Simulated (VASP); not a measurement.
Calculation: revPBE GGA, VASP's PBE PAW potentials (set 64) (plane waves; VASP).

Input for VASP

INCAR:
```
# general
SYSTEM  = Au atom
PREC    = Normal
ENCUT   = 520   # plane-wave cut-off (eV)
LREAL   = .False.
LASPH   = .True.   # aspherical one-centre terms
ISYM    = 0

# electronic loop
EDIFF   = 1E-6   # SCF stop (eV)
NELM    = 200
ALGO    = All   # all-band CG
LMAXMIX = 6   # l cut-off of mixed one-centre charges

# smearing
ISMEAR  = 0   # Gaussian
SIGMA   = 0.01

# functional
GGA     = RE   # revPBE

# spin
ISPIN   = 2   # spin-polarised
MAGMOM  = 1
NUPDOWN = 1

# output
LWAVE   = .False.
LCHARG  = .False.
LORBIT  = 10
```

**KPOINTS**
```
K-points
0
G
  1 1 1
0 0 0
```

**POSCAR**
```
Au atom
1.0
 12.0000000000   0.0000000000   0.0000000000
  0.0000000000  12.5000000000   0.0000000000
  0.0000000000   0.0000000000  13.0000000000
Au
1
Cart
  0.0000000000   0.0000000000   0.0000000000
```

POTCAR, in this order: Au (PBE.64 set). Program: vasp_gam. Read from the step before: WAVECAR.

The resulting files:

File OSZICAR:
```
       N       E                     dE             d eps       ncg     rms           ort
SDA:   1    -0.196335819889E+00   -0.19634E+00    0.00000E+00    10   0.430E-02   0.000E+00
CGA:   2    -0.197148974222E+00   -0.81315E-03   -0.81282E-03    10   0.693E-03  -0.338E-04
CGA:   3    -0.197352261502E+00   -0.20329E-03   -0.20303E-03    10   0.592E-04   0.263E-05
CGA:   4    -0.197376391551E+00   -0.24130E-04   -0.24807E-04    10   0.823E-05  -0.322E-05
CGA:   5    -0.197380058808E+00   -0.36673E-05   -0.39862E-05    10   0.266E-05  -0.112E-05
SDA:   6    -0.197381130664E+00   -0.10719E-05   -0.12954E-05    10   0.883E-06  -0.728E-06
CGA:   7    -0.197381298664E+00   -0.16800E-06   -0.18420E-06    10   0.126E-06   0.202E-06
   1 F= -.19738130E+00 E0= -.19738130E+00  d E =-.257793E-11  mag=     1.0000
```

### OUTCAR
```
------------------------ aborting loop because EDIFF is reached ----------------------------------------
  FORCE on cell =-STRESS in cart. coord.  units (eV):
  Direction    XX          YY          ZZ          XY          YZ          ZX
  --------------------------------------------------------------------------------------
  Total       -0.0159601     -0.0142736     -0.0159863      0.0000001      0.0000000     -0.0000001
  in kB       -0.0131133     -0.0117276     -0.0131348      0.0000001      0.0000000     -0.0000001
  external PRESSURE =      -0.0126585 kB  Pullay stress =       0.0000000 kB
  volume of cell :     1950.00
      direct lattice vectors                 reciprocal lattice vectors
    12.000000000  0.000000000  0.000000000     0.083333333  0.000000000  0.000000000
     0.000000000 12.500000000  0.000000000     0.000000000  0.080000000  0.000000000
     0.000000000  0.000000000 13.000000000     0.000000000  0.000000000  0.076923077
 POSITION                                       TOTAL-FORCE (eV/Angst)
 -----------------------------------------------------------------------------------
      0.00000      0.00000      0.00000         0.000000      0.000000     -0.000000
 -----------------------------------------------------------------------------------
    total drift:                                0.000000      0.000000     -0.000000
  FREE ENERGIE OF THE ION-ELECTRON SYSTEM (eV)
  ---------------------------------------------------
  free  energy   TOTEN  =        -0.1973812987 eV

  energy  without entropy=       -0.1973812987  energy(sigma->0) =       -0.19738130

 total charge

# of ion       s       p       d       tot
------------------------------------------
    1        0.468   0.000   9.040   9.508

 magnetization (x)

# of ion       s       p       d       tot
------------------------------------------
    1        0.468   0.000  -0.028   0.439
```
(Selected blocks of OUTCAR.)

The atom is in its ground configuration, 5d10 6s1, with one unpaired s electron.

The cell is a free atom in a box.
